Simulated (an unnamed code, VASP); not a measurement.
# Cross-check of TePtS between VASP and the unnamed code, part 3 of 3

Wanted: the spread between two codes on one cell, functional and k mesh. The cell is taken from a series of runs on this material, whose earlier steps may have relaxed, scaled, displaced or heated it; both programs get it as it stands.

VASP 6.6.1 and the unnamed code.

So far: The starting structure; the unnamed code: zone-centre phonons, PBE, pair 1; VASP: zone-centre phonons, PBE, pair 1; Differences.

### 5. The unnamed code: zone-centre phonons, PBE, pair 2

Level of this step: the unnamed code beside VASP: Kohn-Sham DFT, plane waves, PBE (unnamed code).

Second derivatives magnify differences that forces hide, and they need a tight electronic threshold.

The cell is taken from a series of runs on this material, whose earlier steps may have relaxed, scaled, displaced or heated it; both programs get it as it stands.

File input.yaml:

```yaml
crystal:
  lattice:
    - [3.8106982977, 0.0, 0.0]
    - [-1.9053491489, 3.300161532, 0.0]
    - [0.0, 0.0, 30.0]
  atoms:
    - { symbol: Pt, position: [0.0, 0.0, 0.3349733151] }
    - { symbol: S, position: [0.3333333333, 0.6666666667, 0.3745583487] }
    - { symbol: Te, position: [0.6666666667, 0.3333333333, 0.2871350028] }
  periodic: [true, true, false]
kpoints:
  mp_grid: { grid: [9, 9, 1] }
hamiltonian:
  xc: pbe
  pseudopotentials: { kind: paw, paw: { folder: soft_1 } }
scf:
  occupations: { method: fixed }
output:
  eigenvalues: true
phonons:
  method: dfpt
```

On the command line:

```bash
$ dft run input.yaml --threads 4 --pin off --max-ram 16384MiB --backend cpu --events-out ev --progress --plain --runs-dir out
```

Numbers of over 12 decimals in the logs are rounded to 6 here.

The log of the run:

```text
[...]
Crystal: 3 atoms, lattice volume = 377.278 Å³
Basis set: ecut = 420 eV, 7361 PW (Γ), exchange–correlation on 54×54×432 points (8 copies of the dense FFT grid, shifted against one another)
Bands: 24, of which v1, the nominal top of the filled ones, is band 20 counted from 1 (19 counted from 0)
Symmetry: 6 space group operations
k-points: 25 of 81 (irreducible under 2 space group operations, time reversal used)
[...]
k-point 2: bands = [... 16 lower, -7.8198, -6.3490, -5.9518, -5.6182, -4.3948, -3.1513, -0.7163, -0.3182]
  k-point 24: bands = [... 16 lower, -7.9991, -7.2664, -7.0631, -5.8998, -4.3764, -3.5912, -0.2600, 0.5458]
  ° read free of the cell's end (the report's vacuum.weakly_bound_levels)
[...]
ASR residual: 7.579e-5 → 0.000e0 eV/Å²; symmetrization residual: 2.207e-5 eV/Å²
  ASR residual per site (eV/Å²): 7.58e-5 2.95e-5 3.29e-5
  Γ frequencies (cm⁻¹): 0.00 0.00 0.00 167.24 167.24 177.89 240.80 240.80 285.27
[...]
[key lines of the parts left out:]
SCF converged after 17 iterations
Free energy (F): -20407.650327 eV
Fermi energy:    -5.518002 eV
```

The job ended after 58 s (4 threads of Arm Neoverse V1, shared host; peak memory 1.3 GiB).

### 6. VASP: zone-centre phonons, PBE, pair 2

The same cell, functional and mesh now go to VASP, with its own data sets.

File INCAR:

```
SYSTEM = TePtS
PREC = Accurate
ENCUT = 500
EDIFF = 1E-08
NELM = 120
ISMEAR = 0
SIGMA = 0.01
LREAL = .FALSE.
ALGO = Normal
GGA = PE
NBANDS = 17
LASPH = .TRUE.
LORBIT = 11
LWAVE = .FALSE.
LCHARG = .FALSE.
ISIF = 2
IBRION = 8
GGA_COMPAT = .FALSE.
EFERMI = MIDGAP
NELMDL = -8
KPAR = 2
```

File POSCAR:

```
TePtS
1.0
    3.8106982977      0.0000000000      0.0000000000
   -1.9053491489      3.3001615320      0.0000000000
    0.0000000000      0.0000000000     30.0000000000
Pt S Te
1 1 1
Direct
    0.0000000000      0.0000000000      0.3349733151
    0.3333333333      0.6666666667      0.3745583487
    0.6666666667      0.3333333333      0.2871350028
```

File KPOINTS:

```
Automatic mesh
0
Gamma
9 9 1
0 0 0
```

The projector-augmented-wave data sets are Pt, S and Te (PBE family, release 64).

On the command line:

```bash
$ mpirun -np 2 vasp_std
```

The log of the run:

```text
[... set-up lines as in an earlier step ...]
 entering main loop
       N       E                     dE             d eps       ncg     rms          rms(c)
DAV:   1     0.168658072162E+03    0.16866E+03   -0.64450E+03   408   0.863E+02
DAV:   2     0.365327741024E+01   -0.16500E+03   -0.15789E+03   693   0.150E+02
DAV:   3    -0.149371325444E+02   -0.18590E+02   -0.18454E+02   539   0.660E+01
DAV:   4    -0.152443142194E+02   -0.30718E+00   -0.30675E+00   541   0.105E+01
[...]
DAV:  30    -0.142024610513E+02   -0.28927E-07    0.73845E-11   364   0.616E-05    0.231E-05
DAV:  31    -0.142024610653E+02   -0.13930E-07    0.22412E-10   399   0.257E-05    0.301E-05
DAV:  32    -0.142024610693E+02   -0.40534E-08    0.30839E-10   428   0.120E-05
   1 F= -.14202461E+02 E0= -.14202461E+02  d E =0.000000E+00
 Linear response reoptimize wavefunctions to high precision
DAV:   1    -0.142024610736E+02   -0.42378E-08    0.29596E-10   394   0.102E-05
DAV:   2    -0.142024610734E+02    0.16735E-09    0.31225E-10   494   0.276E-06
[...]
RMM:  11    -0.401478713011E-01   -0.13379E-07   -0.23453E-08  2581   0.244E-05    0.448E-06
RMM:  12    -0.401478850370E-01   -0.13736E-07   -0.10962E-08  2515   0.139E-05    0.195E-06
RMM:  13    -0.401478898427E-01   -0.48057E-08   -0.12252E-08  2461   0.954E-06    0.877E-07
 first order change of Fermi-energy   0.21080E-03
 force on displaced ion       3 direction 1 :  -8.438  -0.000  -0.000
 Linear response progress:
  Degree of freedom:   6/  6
       N       E                     dE             d eps       ncg     rms          rms(c)
RMM:   1    -0.785720702422E-01   -0.78572E-01    0.27075E-02   934   0.104E+00
RMM:   2    -0.777838123579E-01    0.78826E-03   -0.13903E-03   668   0.212E-01    0.141E-01
RMM:   3    -0.775892459628E-01    0.19457E-03   -0.14816E-04   692   0.639E-02    0.961E-02
RMM:   4    -0.774878561215E-01    0.10139E-03   -0.12815E-04   745   0.536E-02    0.322E-02
[...]
RMM:  19    -0.775038819335E-01   -0.22567E-07   -0.56786E-08   787   0.315E-05    0.413E-06
RMM:  20    -0.775038932581E-01   -0.11325E-07   -0.34055E-08   691   0.131E-05    0.288E-06
RMM:  21    -0.775038937785E-01   -0.52042E-09   -0.57287E-09   693   0.129E-05    0.193E-06
 first order change of Fermi-energy   0.45498E+00
 force on displaced ion       3 direction 3 :   0.000   0.000  -9.530
 Linear response finished
```

Hardware: 2 MPI ranks of Intel Xeon Platinum 8259CL at 2.50GHz (Skylake/Cascade Lake), shared host.

OUTCAR, selected parts (step 6):

```text
  Total       -0.1260125     -0.1260125     -0.1006041      0.0000000      0.0000000      0.0000000
  in kB       -0.5351350     -0.5351350     -0.4272336      0.0000000      0.0000000      0.0000000
  external PRESSURE =      -0.4991678 kB  Pullay stress =       0.0000000 kB

 POSITION                                       TOTAL-FORCE (eV/Angst)
 -----------------------------------------------------------------------------------
      0.00000      0.00000     10.04920         0.000000     -0.000000      0.001144
     -0.00000      2.20011     11.23675         0.000000      0.000000     -0.029401
      1.90535      1.10005      8.61405        -0.000000     -0.000000      0.028257
 -----------------------------------------------------------------------------------
    total drift:                               -0.000000     -0.000000     -0.000244

[... 2 further parts left out ...]
```

### 7. Differences

What differs besides the data sets and the points named for the pairs above, as far as they apply: the data sets hold 40 valence electrons in the unnamed code (on its PAW soft_1 files) and 22 in VASP. Total energies have different zeros and are not compared.

Compared:

```
                  quantity  unnamed  VASP  difference
optical mode 1 to 2 (cm⁻¹)   167.2  166.8     +0.26 %
     optical mode 3 (cm⁻¹)   177.9  178.0     -0.04 %
optical mode 4 to 5 (cm⁻¹)   240.8  239.8     +0.42 %
     optical mode 6 (cm⁻¹)   285.3  284.8     +0.16 %
```

Modes are paired by rising frequency, not by their patterns, so a pair may set unlike modes beside each other; they are those without the splitting of longitudinal modes. Where the cell holds vacuum, a pressure given here is an average over it and none of the material.

### 8. The unnamed code: zone-centre phonons, PBE, pair 3

Second derivatives magnify differences that forces hide, and they need a tight electronic threshold.

The cell is taken from a series of runs on this material, whose earlier steps may have relaxed, scaled, displaced or heated it; both programs get it as it stands.

input.yaml, the sections that differ from step 5:

```yaml
crystal:
  lattice:
    - [3.8488052807, 0.0, 0.0]
    - [-1.9244026404, 3.300161532, 0.0]
    - [0.0, 0.0, 30.0]
  atoms:
    - { symbol: Pt, position: [0.000269537, 0.0005390739, 0.3349163335] }
    - { symbol: S, position: [0.3341385663, 0.6682771326, 0.3742280052] }
    - { symbol: Te, position: [0.6655918967, 0.3311837934, 0.2875223279] }
  periodic: [true, true, false]
# kpoints, hamiltonian, scf, output, phonons: as in step 5
```

On the command line:

```bash
$ dft run input.yaml --threads 4 --pin off --max-ram 16384MiB --backend cpu --events-out ev --progress --plain --runs-dir out
```

The log of the run:

```text
[...]
Crystal: 3 atoms, lattice volume = 381.050 Å³
Basis set: ecut = 420 eV, 7441 PW (Γ), exchange–correlation on 54×54×432 points (8 copies of the dense FFT grid, shifted against one another)
Bands: 24, of which v1, the nominal top of the filled ones, is band 20 counted from 1 (19 counted from 0)
Symmetry: 2 space group operations
k-points: 25 of 81 (time reversal used)
[...]
k-point 2: bands = [... 16 lower, -7.7946, -6.3410, -6.0249, -5.5879, -4.4090, -3.1944, -0.7142, -0.3913]
  k-point 24: bands = [... 16 lower, -8.0460, -7.2422, -7.0610, -5.9151, -4.3586, -3.6469, -0.2552, 0.5303]
  ° read free of the cell's end (the report's vacuum.weakly_bound_levels)
[...]
ASR residual: 1.772e-4 → 0.000e0 eV/Å²; symmetrization residual: 1.743e-5 eV/Å²
  ASR residual per site (eV/Å²): 6.92e-5 1.05e-4 1.77e-4
  Γ frequencies (cm⁻¹): 0.00 0.00 0.00 166.65 167.12 177.76 234.89 239.47 283.10
[...]
[key lines of the parts left out:]
SCF converged after 16 iterations
Free energy (F): -20407.647812 eV
Fermi energy:    -5.512087 eV
```

It took 79 s on 4 threads of Arm Neoverse V1, shared host; peak memory 1.3 GiB.

### 9. VASP: zone-centre phonons, PBE, pair 3

The same cell, functional and mesh now go to VASP, with its own data sets.

INCAR is that of step 6.

File POSCAR:

```
TePtS
1.0
    3.8488052807      0.0000000000      0.0000000000
   -1.9244026404      3.3001615320      0.0000000000
    0.0000000000      0.0000000000     30.0000000000
Pt S Te
1 1 1
Direct
    0.0002695370      0.0005390739      0.3349163335
    0.3341385664      0.6682771326      0.3742280052
    0.6655918968      0.3311837934      0.2875223279
```

KPOINTS is that of step 6.

On the command line:

```bash
$ mpirun -np 2 vasp_std
```

The log of the run:

```text
[... set-up lines as in an earlier step ...]
 entering main loop
       N       E                     dE             d eps       ncg     rms          rms(c)
DAV:   1     0.167094848917E+03    0.16709E+03   -0.65127E+03   850   0.869E+02
DAV:   2     0.497640297353E+01   -0.16212E+03   -0.15333E+03  1447   0.151E+02
DAV:   3    -0.148811692020E+02   -0.19858E+02   -0.19720E+02  1067   0.675E+01
DAV:   4    -0.152418171960E+02   -0.36065E+00   -0.36013E+00  1208   0.112E+01
[...]
DAV:  30    -0.141994943501E+02   -0.30741E-07    0.64760E-11   741   0.638E-05    0.231E-05
DAV:  31    -0.141994943704E+02   -0.20266E-07    0.14716E-10   812   0.361E-05    0.355E-05
DAV:  32    -0.141994943757E+02   -0.53371E-08    0.26197E-10   877   0.170E-05
   1 F= -.14199494E+02 E0= -.14199494E+02  d E =0.000000E+00
 Linear response reoptimize wavefunctions to high precision
DAV:   1    -0.141994943801E+02   -0.43549E-08    0.28236E-10   827   0.146E-05
DAV:   2    -0.141994943799E+02    0.11460E-09    0.28569E-10  1031   0.350E-06
[...]
RMM:   9    -0.401936875988E-01    0.11543E-06    0.28370E-09  1540   0.182E-04    0.825E-05
RMM:  10    -0.401936618389E-01    0.25760E-07    0.61314E-10  1541   0.710E-05    0.283E-05
RMM:  11    -0.401936709584E-01   -0.91195E-08   -0.11026E-08  1549   0.377E-05    0.670E-06
 first order change of Fermi-energy  -0.69535E-01
 force on displaced ion       3 direction 2 :   0.000  -8.408  -0.040
 Linear response progress:
  Degree of freedom:   9/  9
       N       E                     dE             d eps       ncg     rms          rms(c)
RMM:   1    -0.781830537579E-01   -0.78183E-01    0.26438E-02  1991   0.103E+00
RMM:   2    -0.773470553350E-01    0.83600E-03   -0.13973E-03  1398   0.211E-01    0.141E-01
RMM:   3    -0.771494908507E-01    0.19756E-03   -0.14355E-04  1441   0.631E-02    0.961E-02
RMM:   4    -0.770367994132E-01    0.11269E-03   -0.12460E-04  1549   0.539E-02    0.293E-02
[...]
RMM:  18    -0.770601377050E-01   -0.14272E-07   -0.68524E-08  1562   0.226E-05    0.278E-06
RMM:  19    -0.770601602305E-01   -0.22525E-07   -0.16966E-08  1648   0.343E-05    0.450E-06
RMM:  20    -0.770601681116E-01   -0.78811E-08   -0.32720E-08  1453   0.139E-05    0.314E-06
 first order change of Fermi-energy   0.50364E+00
 force on displaced ion       3 direction 3 :   0.000  -0.042  -9.518
 Linear response finished
```

OUTCAR, selected parts (step 9):

```text
  Total       -0.6326976     -0.2581060     -0.0980794      0.0000000     -0.0009359      0.0000000
  in kB       -2.6602617     -1.0852414     -0.4123879      0.0000000     -0.0039351      0.0000000
  external PRESSURE =      -1.3859637 kB  Pullay stress =       0.0000000 kB

 POSITION                                       TOTAL-FORCE (eV/Angst)
 -----------------------------------------------------------------------------------
      0.00000      0.00178     10.04749        -0.000000      0.000015      0.000783
      0.00000      2.20542     11.22684         0.000000     -0.000398     -0.028574
      1.92440      1.09296      8.62567        -0.000000      0.000383      0.027792
 -----------------------------------------------------------------------------------
    total drift:                               -0.000000     -0.000167     -0.000219

[... 1 part as in an earlier step ...]

[... 1 further part left out ...]
```

### 10. Comparison

What differs besides the data sets and the points named for the pairs above, as far as they apply: the data sets hold 40 valence electrons in the unnamed code (on its PAW soft_1 files) and 22 in VASP. Total energies have different zeros and are not compared.

Compared:

```
             quantity  unnamed  VASP  difference
optical mode 1 (cm⁻¹)   166.7  166.2     +0.27 %
optical mode 2 (cm⁻¹)   167.1  166.7     +0.27 %
optical mode 3 (cm⁻¹)   177.8  177.9     -0.08 %
optical mode 4 (cm⁻¹)   234.9  233.9     +0.41 %
optical mode 5 (cm⁻¹)   239.5  238.5     +0.40 %
optical mode 6 (cm⁻¹)   283.1  282.8     +0.12 %
```

Modes are paired by rising frequency, not by their patterns, so a pair may set unlike modes beside each other; they are those without the splitting of longitudinal modes. Where the cell holds vacuum, a pressure given here is an average over it and none of the material.

### 11. What came out

* r.m.s. difference of the optical zone-centre modes, each program's sorted by frequency (zone-centre phonons, PBE, pair 1): 0.66 cm⁻¹
* r.m.s. difference of the optical zone-centre modes, each program's sorted by frequency (zone-centre phonons, PBE, pair 2): 0.66 cm⁻¹
* r.m.s. difference of the optical zone-centre modes, each program's sorted by frequency (zone-centre phonons, PBE, pair 3): 0.63 cm⁻¹

The r.m.s. difference of the optical zone-centre modes, each program's sorted by frequency is 0.66 cm⁻¹ (zone-centre phonons, PBE, pair 1). The data sets hold unlike numbers of valence electrons (40 in the unnamed code and 22 in VASP), so part of the differences may come from the potentials. How closely two codes agree says nothing of how well the functional describes the real material.

[Lines on the potential files, build, host, timing and source positions are cut from VASP's logs without a mark.]

[Logs are printed without paths, hosts, clocks, repeated set-up lines and the standing remarks that a program may print on its own settings, such as how far it seeks lower states.]

[Hosts, paths, dates, database ids (printed as entryN), source tags and the programs' standing remarks are cut or masked in the printed files.]

[VASP runs that did not converge can be left out without a line of their own.]
